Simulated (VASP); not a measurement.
All values below come from PBE GGA, VASP's PBE PAW potentials (set 64) (plane waves; VASP 6.6.1).

The input files of a VASP run:

KPOINTS:
```
Automatic mesh
0
Gamma
7 7 7
0 0 0
```

**INCAR**
```
! general
SYSTEM =CdS
PREC   =Accurate
ENCUT  =400
LREAL  =.FALSE.
LASPH  =.TRUE.
NBANDS =17

! electronic loop
EDIFF  =1E-6
NELM   =100
ALGO   =Normal
LMAXMIX=4

! smearing
ISMEAR =0
SIGMA  =0.05

! functional
GGA    =PE

! ions
ISIF   =2

! output
LWAVE  =.FALSE.
LCHARG =.FALSE.
```

### POSCAR
```
CdS
4.1976690
  0.0000000000   0.7071067299   0.7071067299
  0.7071067299   0.0000000000   0.7071067299
  0.7071067299   0.7071067299   0.0000000000
Cd S
1 1
direct
  0.0000000000   0.0000000000   0.0000000000
  0.2500000000   0.2500000000   0.2500000000
```

POTCAR, in this order: Cd S (PBE.64 set). Program: vasp_std.

The run wrote:

### OUTCAR
```
 ion  position               nearest neighbor table
   1  0.000  0.000  0.000-   2 2.57   2 2.57   2 2.57   2 2.57
   2  0.250  0.250  0.250-   1 2.57   1 2.57   1 2.57   1 2.57
  LATTYP: Found a face centered cubic cell.
 ALAT       =     5.9364000000
 Subroutine PRICEL returns:
 Original cell was already a primitive cell.
 Subroutine GETGRP returns: Found 24 space group operations
The static configuration has the point symmetry T_d .
The dynamic configuration has the point symmetry T_d .
 Subroutine INISYM returns: Found 24 space group operations
 Subroutine IBZKPT returns following result:
 Found     20 irreducible k-points:

 Following reciprocal coordinates:
            Coordinates               Weight
  0.000000  0.000000  0.000000      1.000000
  0.142857  0.000000  0.000000      8.000000
  0.285714  0.000000  0.000000      8.000000
  0.428571  0.000000  0.000000      8.000000
  0.142857  0.142857  0.000000      6.000000
  0.285714  0.142857  0.000000     24.000000
  0.428571  0.142857  0.000000     24.000000
 -0.428571  0.142857  0.000000     24.000000
 -0.285714  0.142857  0.000000     24.000000
 -0.142857  0.142857  0.000000     12.000000
  0.285714  0.285714  0.000000      6.000000
  0.428571  0.285714  0.000000     24.000000
 -0.428571  0.285714  0.000000     24.000000
 -0.285714  0.285714  0.000000     12.000000
  0.428571  0.428571  0.000000      6.000000
 -0.428571  0.428571  0.000000     12.000000
  0.428571  0.285714  0.142857     24.000000
 -0.428571  0.285714  0.142857     48.000000
 -0.428571  0.428571  0.142857     24.000000
 -0.285714  0.428571  0.142857     24.000000
   k-points           NKPTS =     20   k-points in BZ     NKDIM =     20   number of bands    NBANDS=     17
   number of dos      NEDOS =    301   number of ions     NIONS =      2
   total plane-waves  NPLWV =  21952
   dimension x,y,z NGX =    28 NGY =   28 NGZ =   28
   dimension x,y,z NGXF=    56 NGYF=   56 NGZF=   56
   ions per type =               1   1
   PREC   = accura    normal or accurate (medium, high low for compatibility)
   ISTART =      0    job   : 0-new  1-cont  2-samecut
   ICHARG =      2    charge: 1-file 2-atom 10-const
   ISPIN  =      1    spin polarized calculation?
   LNONCOLLINEAR =      F non collinear calculations
   LSORBIT =      F    spin-orbit coupling
   INIWAV =      1    electr: 0-lowe 1-rand  2-diag
   ENCUT  =  400.0 eV  29.40 Ry    5.42 a.u.   6.85  6.85  6.85*2*pi/ulx,y,z
   NELM   =    100;   NELMIN=  2; NELMDL= -5     # of ELM steps
   EDIFF  = 0.1E-05   stopping-criterion for ELM
   LREAL  =      F    real-space projection
   NLSPLINE    = F    spline interpolate recip. space projectors
   LMAXMIX     =    4 max onsite mixed and CHGCAR
   VOSKOWN=      0    Vosko Wilk Nusair interpolation
   EDIFFG = 0.1E-04   stopping-criterion for IOM
   NSW    =      0    number of steps for IOM
   NBLOCK =      1;   KBLOCK =      1    inner block; outer block
   IBRION =     -1    ionic relax: 0-MD 1-quasi-New 2-CG
   NFREE  =      0    steps in history (QN), initial steepest desc. (CG)
   ISIF   =      2    stress and relaxation
   ISYM   =      2    0-nonsym 1-usesym 2-fastsym
   TEIN   =    0.0    initial temperature
   TEBEG  =    0.0;   TEEND  =   0.0 temperature during run
   SMASS  =  -3.00    Nose mass-parameter (am)
   PSTRESS=    0.0 pullay stress
   NELECT =      18.0000    total number of electrons
   EFERMI =   0.00;   METHOD = LEGACY
   ISMEAR =     0;   SIGMA  =   0.05  broadening in eV -4-tet -1-fermi 0-gaus
   IALGO  =     38    algorithm
   LDIAG  =      T    sub-space diagonalisation (order eigenvalues)
   IMIX   =      4    mixing-type and parameters
     AMIX     =   0.40;   BMIX     =  1.00
     AMIX_MAG =   1.60;   BMIX_MAG =  1.00
...
```

OSZICAR:
```
       N       E                     dE             d eps       ncg     rms          rms(c)
DAV:   1     0.851858527942E+02    0.85186E+02   -0.78873E+03   728   0.781E+02
DAV:   2    -0.333053455562E+01   -0.88516E+02   -0.84385E+02   842   0.214E+02
DAV:   3    -0.667844941143E+01   -0.33479E+01   -0.33373E+01   781   0.419E+01
DAV:   4    -0.669979416015E+01   -0.21345E-01   -0.21341E-01   906   0.328E+00
DAV:   5    -0.670004636313E+01   -0.25220E-03   -0.25219E-03   801   0.334E-01    0.754E+00
DAV:   6    -0.616234764458E+01    0.53770E+00   -0.79452E-01  1015   0.105E+01    0.612E+00
DAV:   7    -0.614390456962E+01    0.18443E-01   -0.17889E-01   838   0.274E+00    0.301E+00
DAV:   8    -0.614396717099E+01   -0.62601E-04   -0.15427E-02   751   0.143E+00    0.280E-01
DAV:   9    -0.614397297116E+01   -0.58002E-05   -0.15800E-03   768   0.534E-01    0.672E-02
DAV:  10    -0.614411785603E+01   -0.14488E-03   -0.22008E-04   762   0.130E-01    0.710E-02
DAV:  11    -0.614420528467E+01   -0.87429E-04   -0.14187E-04   722   0.768E-02    0.295E-02
DAV:  12    -0.614420056494E+01    0.47197E-05   -0.13794E-05   764   0.400E-02    0.854E-03
DAV:  13    -0.614420155010E+01   -0.98516E-06   -0.22714E-06   757   0.855E-03
   1 F= -.61442016E+01 E0= -.61442016E+01  d E =-.897469E-18
```

OUTCAR:
```
------------------------ aborting loop because EDIFF is reached ----------------------------------------
  FORCE on cell =-STRESS in cart. coord.  units (eV):
  Direction    XX          YY          ZZ          XY          YZ          ZX
  --------------------------------------------------------------------------------------
  Total       -0.1226897     -0.1226897     -0.1226897      0.0000000      0.0000000      0.0000000
  in kB       -3.7584533     -3.7584533     -3.7584533      0.0000000      0.0000000      0.0000000
  external PRESSURE =      -3.7584533 kB  Pullay stress =       0.0000000 kB
  volume of cell :       52.30
      direct lattice vectors                 reciprocal lattice vectors
     0.000000000  2.968200000  2.968200000    -0.168452261  0.168452261  0.168452261
     2.968200000  0.000000000  2.968200000     0.168452261 -0.168452261  0.168452261
     2.968200000  2.968200000  0.000000000     0.168452261  0.168452261 -0.168452261
  FREE ENERGIE OF THE ION-ELECTRON SYSTEM (eV)
  ---------------------------------------------------
  free  energy   TOTEN  =        -6.1442015501 eV

  energy  without entropy=       -6.1442015501  energy(sigma->0) =       -6.14420155
```
(Selected blocks of OUTCAR.)

### OUTCAR
```
 val. band max:        0.8797064447   @ k =   0.0000   0.0000   0.0000

 cond. band min:       1.9092863473   @ k =   0.0000   0.0000   0.0000


 Fermi energy:         1.1680094833

 k-point     1 :       0.0000    0.0000    0.0000
  band No.  band energies     occupation
      1     -11.1821      2.00000
      2      -6.6727      2.00000
      3      -6.6727      2.00000
      4      -6.6727      2.00000
      5      -6.2617      2.00000
      6      -6.2617      2.00000
      7       0.8797      2.00000
      8       0.8797      2.00000
      9       0.8797      2.00000
     10       1.9093      0.00000
     11       7.4283      0.00000
     12       7.4283      0.00000
     13       7.4283      0.00000
     14      12.0252      0.00000
     15      12.2764      0.00000
     16      12.2764      0.00000
     17      14.0768      0.00000

 k-point     2 :       0.1429    0.0000    0.0000
  band No.  band energies     occupation
      1     -11.1111      2.00000
      2      -6.6477      2.00000
      3      -6.6477      2.00000
      4      -6.6046      2.00000
      5      -6.2621      2.00000
      6      -6.2621      2.00000
      7      -0.3094      2.00000
      8       0.7392      2.00000
      9       0.7392      2.00000
     10       2.8880      0.00000
     11       7.1106      0.00000
     12       7.6613      0.00000
     13       7.6613      0.00000
     14      11.6125      0.00000
     15      11.6125      0.00000
     16      12.6466      0.00000
     17      13.7462      0.00000

 k-point     3 :       0.2857    0.0000    0.0000
  band No.  band energies     occupation
      1     -10.9509      2.00000
      2      -6.5995      2.00000
      3      -6.5995      2.00000
      4      -6.3655      2.00000
      5      -6.2535      2.00000
      6      -6.2535      2.00000
      7      -1.8685      2.00000
      8       0.4475      2.00000
      9       0.4475      2.00000
     10       3.6635      0.00000
     11       7.2506      0.00000
...
```

The compound is CdS in the zinc blende structure, a metastable form; wurtzite is the usual one. The cell was not relaxed at this level. The run is one of a series of settings (NBANDS = 17 against the base run), some of them coarse on purpose.
